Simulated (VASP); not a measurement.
# YSi2Ru2 (I4/mmm) in VASP: notebook

YSi2Ru2 is run at these levels: PBEsol; tasks: single point.

Everything below comes from runs of VASP 6.6.1. Logs are shortened: lines on timing, memory, paths and dates and some standing lists are left out, and cuts for length are marked.

## 1. The cell of the first run

It takes space group I4/mmm (No. 139, tetragonal). The conventional cell has a = 4.127 Å, b = 4.127 Å, c = 9.391 Å, α = 90.00°, β = 90.00°, γ = 90.00°. Y (site symmetry 4/mmm) has 8 Ru at 3.13 Å and 10 Si at 3.22 to 3.32 Å and 4 Y at 4.13 Å within 4.2 Å. Ru (site symmetry -4m2) has 4 Si at 2.28 Å and 4 Ru at 2.92 Å within 3.0 Å. Si (site symmetry 4mm) has 4 Ru at 2.28 Å and 1 Si at 2.74 Å within 3.0 Å.

## 2. Single point, PBEsol

Contents of INCAR:

```
ALGO     = Normal         # electronic algorithm
EDIFF    = 1E-6           # SCF threshold, eV
ENCUT    = 520            # plane-wave cutoff, eV
GGA      = PS             # functional
ISIF     = 2              # what is computed and relaxed
ISMEAR   = 0              # smearing method
LASPH    = T              # aspherical terms in the spheres
LCHARG   = T              # write CHGCAR
LELF     = T              # ELF
LREAL    = F              # projectors in reciprocal space
LVHAR    = T            
LWAVE    = F              # write WAVECAR
NBANDS   = 32             # bands
NELM     = 100            # most SCF steps
PREC     = Accurate       # precision mode
SIGMA    = 0.1358         # smearing width, eV
```

Contents of KPOINTS:

```
k-points
0
Gamma
  5 5 5
```

Contents of POSCAR:

```
YSi2Ru2
1.0
    0.0000000000      4.1271800000      0.0000000000
    4.1271800000      0.0000000000      0.0000000000
    2.0635900000      2.0635900000     -4.6956530000
Y Ru Si
1 2 2
Direct
    0.0000000000      0.0000000000      0.0000000000
    0.7500000000      0.2500000000      0.5000000000
    0.2500000000      0.7500000000      0.5000000000
    0.3540000000      0.3540000000      0.2920000000
    0.6460000000      0.6460000000      0.7080000000
```

Potentials or basis: VASP PAW PBE potentials, release 64 (Y_sv, Ru_pv, Si).

The run is started by

```sh
cat potpaw_PBE.64/Y_sv/POTCAR potpaw_PBE.64/Ru_pv/POTCAR potpaw_PBE.64/Si/POTCAR > POTCAR
mpirun -np 1 vasp_std > vasp.out
```

OUTCAR:

```text
EDIFF = 1E-6
   ENCUT = 520
   GGA = PS
   ISIF = 2
   ISMEAR = 0
   LASPH = T
   LREAL = F
   NELM = 100
   PREC = Accurate

 ion  position               nearest neighbor table
   1  0.000  0.000  0.000-   2 3.13   3 3.13   2 3.13   3 3.13   2 3.13   3 3.13   2 3.13   3 3.13
                             5 3.22   5 3.22   5 3.22   5 3.22   4 3.22   4 3.22   4 3.22   4 3.22
   2  0.750  0.250  0.500-   4 2.28   4 2.28   5 2.28   5 2.28   3 2.92   3 2.92   3 2.92   3 2.92
                             1 3.13   1 3.13   1 3.13   1 3.13
   3  0.250  0.750  0.500-   4 2.28   4 2.28   5 2.28   5 2.28   2 2.92   2 2.92   2 2.92   2 2.92
                             1 3.13   1 3.13   1 3.13   1 3.13
   4  0.354  0.354  0.292-   2 2.28   3 2.28   3 2.28   2 2.28   5 2.74   1 3.22   1 3.22   1 3.22
                             1 3.22   1 3.32
   5  0.646  0.646  0.708-   3 2.28   2 2.28   2 2.28   3 2.28   4 2.74   1 3.22   1 3.22   1 3.22
                             1 3.22   1 3.32

  LATTYP: Found a body centered tetragonal cell.
 ALAT       =     4.1271800000
 C/A-ratio  =     2.2754776869

  Lattice vectors:

 A1 = (  -2.0635900000,   2.0635900000,   4.6956530000)
 A2 = (   2.0635900000,  -2.0635900000,   4.6956530000)
 A3 = (   2.0635900000,   2.0635900000,  -4.6956530000)

Analysis of symmetry for initial positions (statically):
=====================================================================
 Subroutine PRICEL returns:
 Original cell was already a primitive cell.

 Routine SETGRP: Setting up the symmetry group for a
 body centered tetragonal supercell.

 Subroutine GETGRP returns: Found 16 space group operations
 (whereof 16 operations were pure point group operations)
 out of a pool of 16 trial point group operations.

The static configuration has the point symmetry D_4h.

Analysis of symmetry for dynamics (positions and initial velocities):
=====================================================================
 Subroutine PRICEL returns:
 Original cell was already a primitive cell.

 Routine SETGRP: Setting up the symmetry group for a
 body centered tetragonal supercell.

 Subroutine GETGRP returns: Found 16 space group operations
 (whereof 16 operations were pure point group operations)
 out of a pool of 16 trial point group operations.

The dynamic configuration has the point symmetry D_4h.

 Subroutine INISYM returns: Found 16 space group operations
 (whereof 16 operations are pure point group operations),
[... 94 lines left out ...]
   NELM   =    100;   NELMIN=  2; NELMDL= -5     # of ELM steps
   EDIFF  = 0.1E-05   stopping-criterion for ELM
   LREAL  =      F    real-space projection
   EDIFFG = 0.1E-04   stopping-criterion for IOM
   NSW    =      0    number of steps for IOM
   IBRION =     -1    ionic relax: 0-MD 1-quasi-New 2-CG
   NFREE  =      0    steps in history (QN), initial steepest desc. (CG)
   ISIF   =      2    stress and relaxation
   ISYM   =      2    0-nonsym 1-usesym 2-fastsym
   POTIM  = 0.5000    time-step for ionic-motion
   TEBEG  =    0.0;   TEEND  =   0.0 temperature during run
   PSTRESS=    0.0 pullay stress
   NELECT =      47.0000    total number of electrons
   NUPDOWN=      -1.0000    fix difference up-down
   EMIN   =  10.00;   EMAX   =-10.00  energy-range for DOS
   EFERMI =   0.00;   METHOD = LEGACY
   ISMEAR =     0;   SIGMA  =   0.14  broadening in eV -4-tet -1-fermi 0-gaus
   EFERMI_NEDOS =   21; number of points for ismear=-14 and -15
   IALGO  =     38    algorithm
   IMIX   =      4    mixing-type and parameters
     AMIX     =   0.40;   BMIX     =  1.00
     AMIX_MAG =   1.60;   BMIX_MAG =  1.00
  volume/ion in A,a.u.               =      16.00       107.95
  Fermi-wavevector in a.u.,A,eV,Ry     =   1.371218  2.591226 25.582203  1.880239
  Thomas-Fermi vector in A             =   2.496935
   LORBIT       =      0    0 simple, 1 ext, 2 COOP (PROOUT), +10 PAW based schemes
   GGA     = PS    functional components
   LHFCALC =     F    Hartree Fock is set to
   AEXX    =    0.0000 exact exchange contribution
   IVDW    =     0    specifies the selected vdW correction
   LEPSILON=     F    determine dielectric tensor
   LRPA    =     F    only Hartree local field effects (RPA)
 non-spin polarized calculation
 Gauss-broadening in eV      SIGMA  =   0.14
  energy-cutoff  :      520.00
  volume of cell :       79.98
 maximum number of plane-waves:      2167
   NGX = 15   NGY = 15   NGZ = 21

 number of electron      46.9999992 magnetization

 Free energy of the ion-electron system (eV)
  ---------------------------------------------------
  ext. energy  EPLUGINS =         0.00000000
  ---------------------------------------------------
  free energy    TOTEN  =       -42.96975109 eV

  energy without entropy =      -42.94715336  energy(sigma->0) =      -42.95845223

 E-fermi :   8.8686     XC(G=0): -12.0241

 val. band max:        8.8101424371   @ k =   0.2000   0.0000   0.0000
 cond. band min:       8.8700574299   @ k =   0.4000   0.4000   0.2000
 fundamental gap:      0.0599149928
 Fermi energy:         8.8685982776

 k-point     1 :       0.0000    0.0000    0.0000
  band No.  band energies     occupation
      1     -33.6359      2.00000
      2     -33.6359      2.00000
      3     -33.3881      2.00000
      4     -33.3881      2.00000
      5     -33.3447      2.00000
      6     -33.2518      2.00000
[... 619 lines left out ...]
     31      13.3805      0.00000
     32      14.4459      0.00000

------------------------ aborting loop because EDIFF is reached ----------------------------------------

  FORCE on cell =-STRESS in cart. coord.  units (eV):
  Direction    XX          YY          ZZ          XY          YZ          ZX
  --------------------------------------------------------------------------------------
  -------------------------------------------------------------------------------------
  Total        4.9159443      4.9159443      3.9479258      0.0000000     -0.0000000      0.0000000
  in kB       98.4724444     98.4724444     79.0818360      0.0000000     -0.0000000      0.0000000
  external PRESSURE =      92.0089083 kB  Pullay stress =       0.0000000 kB

 VOLUME and BASIS-vectors are now :
 -----------------------------------------------------------------------------
  energy-cutoff  :      520.00
  volume of cell :       79.98
      direct lattice vectors                 reciprocal lattice vectors
     0.000000000  4.127180000  0.000000000     0.000000000  0.242296193  0.106481463
     4.127180000  0.000000000  0.000000000     0.242296193  0.000000000  0.106481463
     2.063590000  2.063590000 -4.695653000     0.000000000  0.000000000 -0.212962925

 POSITION                                       TOTAL-FORCE (eV/Angst)
 -----------------------------------------------------------------------------------
      0.00000      0.00000      0.00000         0.000000     -0.000000      0.000000
      2.06359      4.12718     -2.34783        -0.000000      0.000000      0.000000
      4.12718      2.06359     -2.34783        -0.000000      0.000000      0.000000
      2.06359      2.06359     -1.37113         0.000000      0.000000      2.362424
      4.12718      4.12718     -3.32452        -0.000000     -0.000000     -2.362424
 -----------------------------------------------------------------------------------
    total drift:                               -0.000000     -0.000000      0.000000

  FREE ENERGIE OF THE ION-ELECTRON SYSTEM (eV)
  ---------------------------------------------------
  free  energy   TOTEN  =       -42.9697510881 eV

  energy  without entropy=      -42.9471533633  energy(sigma->0) =      -42.95845223
```

OSZICAR:

```text
N       E                     dE             d eps       ncg     rms          rms(c)
DAV:   1     0.391574196293E+03    0.39157E+03   -0.25914E+04  1152   0.146E+03
DAV:   2    -0.312976706338E+02   -0.42287E+03   -0.40421E+03  1288   0.409E+02
DAV:   3    -0.450622356849E+02   -0.13765E+02   -0.13560E+02  1640   0.703E+01
DAV:   4    -0.455100882275E+02   -0.44785E+00   -0.44701E+00  1672   0.922E+00
DAV:   5    -0.455144423427E+02   -0.43541E-02   -0.43538E-02  1520   0.100E+00    0.369E+01
DAV:   6    -0.433755022319E+02    0.21389E+01   -0.58231E+00  1368   0.152E+01    0.202E+01
DAV:   7    -0.431243917285E+02    0.25111E+00   -0.21457E+00  1608   0.764E+00    0.145E+01
DAV:   8    -0.429891375986E+02    0.13525E+00   -0.11614E+00  1392   0.688E+00    0.509E+00
DAV:   9    -0.429704555173E+02    0.18682E-01   -0.13046E-01  1328   0.231E+00    0.108E+00
DAV:  10    -0.429697483280E+02    0.70719E-03   -0.47742E-03  1400   0.382E-01    0.291E-01
DAV:  11    -0.429697597906E+02   -0.11463E-04   -0.46160E-04  1408   0.120E-01    0.125E-01
DAV:  12    -0.429697519955E+02    0.77951E-05   -0.59995E-05  1496   0.424E-02    0.340E-02
DAV:  13    -0.429697510881E+02    0.90732E-06   -0.73917E-06  1480   0.150E-02
   1 F= -.42969751E+02 E0= -.42958452E+02  d E =-.225977E-01
```

stdout:

```text
POSCAR found type information on POSCAR Y RuSi
 POSCAR found :  3 types and       5 ions
 scaLAPACK will be used
 -----------------------------------------------------------------------------
|                                                                             |
|                                                                             |
|     You enforced a specific xc type in the INCAR file but a different       |
|     I HOPE YOU KNOW WHAT YOU ARE DOING!                                     |
|                                                                             |
 -----------------------------------------------------------------------------

 LDA part: xc-table for (Slater+PW92), standard interpolation
 POSCAR, INCAR and KPOINTS ok, starting setup
 FFT: planning ... GRIDC
 FFT: planning ... GRID_SOFT
 FFT: planning ... GRID
 WAVECAR not read
 entering main loop
```

It took 43 s on 1 thread of Intel Xeon Platinum 8259CL at 2.50GHz (Skylake/Cascade Lake), shared host; peak memory 0.23 GiB.

Results:

```
Free energy            : -42.9698 eV
Pressure               : 9.2 GPa
Largest force          : 2.362 eV/Å
Band gap on the k mesh : zero (an odd number of electrons rules out a gap without spin polarisation)
```

Forces in eV/Å, atoms in the order of the input:
```
Y    0.000  0.000  0.000
Ru   0.000  0.000  0.000
Ru   0.000  0.000  0.000
Si   0.000  0.000  2.362
Si   0.000  0.000 -2.362
```

Caveat: the cell stands under pressure; the PAW data sets were made with another functional, which shifts forces and pressure a little.

## 3. Single point, PBEsol

Contents of INCAR:

```
SYSTEM = YSi2Ru2
ALGO = Normal
EDIFF = 1E-7
ENCUT = 520
GGA = PS
ISIF = 2
ISMEAR = 0
LASPH = .True.
LCHARG = .True.
LELF = .True.
LREAL = .False.
LVHAR = .True.
LWAVE = .False.
NBANDS = 32
NELM = 100
PREC = Accurate
SIGMA = 0.025
```

Contents of KPOINTS:

```
k-points
0
Gamma
  5 5 5
  0 0 0
```

POSCAR is that of step 2.

Potentials or basis: VASP PAW PBE potentials, release 64 (Y_sv, Ru_pv, Si).

The run is started by

```sh
cat potpaw_PBE.64/Y_sv/POTCAR potpaw_PBE.64/Ru_pv/POTCAR potpaw_PBE.64/Si/POTCAR > POTCAR
mpirun -np 1 vasp_std > vasp.out
```

It took 45 s on 1 thread of Intel Xeon Platinum 8259CL at 2.50GHz (Skylake/Cascade Lake), shared host; peak memory 0.23 GiB.

Results (log left out):

```
Free energy            : -42.9583 eV
Pressure               : 9.2 GPa
Largest force          : 2.375 eV/Å
Band gap on the k mesh : zero (an odd number of electrons rules out a gap without spin polarisation)
```

Forces in eV/Å, atoms in the order of the input:
```
Y    0.000  0.000  0.000
Ru   0.000  0.000  0.000
Ru   0.000  0.000  0.000
Si   0.000  0.000  2.375
Si   0.000  0.000 -2.375
```

Stress tensor (GPa, compression positive):
```
9.85 0.00 0.00
0.00 9.85 0.00
0.00 0.00 7.92
```

Levels at points of the mesh, in eV from the Fermi level:
| k point | band 20 | band 21 | band 22 | band 23 | band 24 | band 25 | band 26 | band 27 |
| --- | --- | --- | --- | --- | --- | --- | --- | --- |
| (0.00, 0.00, 0.00) | -0.90 | -0.67 | -0.66 | -0.66 | -0.11 | 0.02 | 1.18 | 3.24 |

Caveat: the cell stands under pressure; the PAW data sets were made with another functional, which shifts forces and pressure a little.

## 4. Single point, PBEsol

Contents of INCAR:

```
SYSTEM = YSi2Ru2
  PREC = Accurate
  ENCUT = 520
  EDIFF = 1E-7
  ISMEAR = 0
  SIGMA = 0.1358
  LREAL = .False.
  LASPH = .True.
  NELM = 60
  ALGO = Normal
  ISIF = 2
  LWAVE = .False.
  LCHARG = .True.
  GGA = PS
  LELF = .True.
  LVHAR = .True.
  NBANDS = 32
```

Contents of KPOINTS:

```
regular mesh
0
Gamma
  5 5 5
  0 0 0
```

POSCAR is that of step 3.

The run is started by

```sh
cat potpaw_PBE.64/Y_sv/POTCAR potpaw_PBE.64/Ru_pv/POTCAR potpaw_PBE.64/Si/POTCAR > POTCAR
mpirun -np 1 vasp_std > vasp.out
```

Run time: 44 s. Hardware: 1 thread of Intel Xeon Platinum 8259CL at 2.50GHz (Skylake/Cascade Lake), shared host; peak memory 0.23 GiB.

It converged, with:

| Quantity | Value |
| --- | --- |
| Free energy | -42.9698 eV |
| Pressure | 9.2 GPa |
| Largest force | 2.362 eV/Å |
| Band gap on the k mesh | zero (an odd number of electrons rules out a gap without spin polarisation) |

Forces in eV/Å, atoms in the order of the input:
```
Y    0.000  0.000  0.000
Ru   0.000  0.000  0.000
Ru   0.000  0.000  0.000
Si   0.000  0.000  2.362
Si   0.000  0.000 -2.362
```

Stress tensor (GPa, compression positive):
```
9.84 0.00 0.00
0.00 9.84 0.00
0.00 0.00 7.90
```

Levels at points of the mesh, in eV from the Fermi level:
```
           k point  band 19  band 20  band 21  band 22  band 23  band 24  band 25  band 26  band 27  band 28
(0.00, 0.00, 0.00)    -1.99    -0.90    -0.66    -0.66    -0.66    -0.11     0.02     1.19     3.25     3.99
```

Caveat: the cell stands under pressure; the PAW data sets were made with another functional, which shifts forces and pressure a little.

The gap in the log of VASP goes by the Fermi energy; the results here count the filled bands.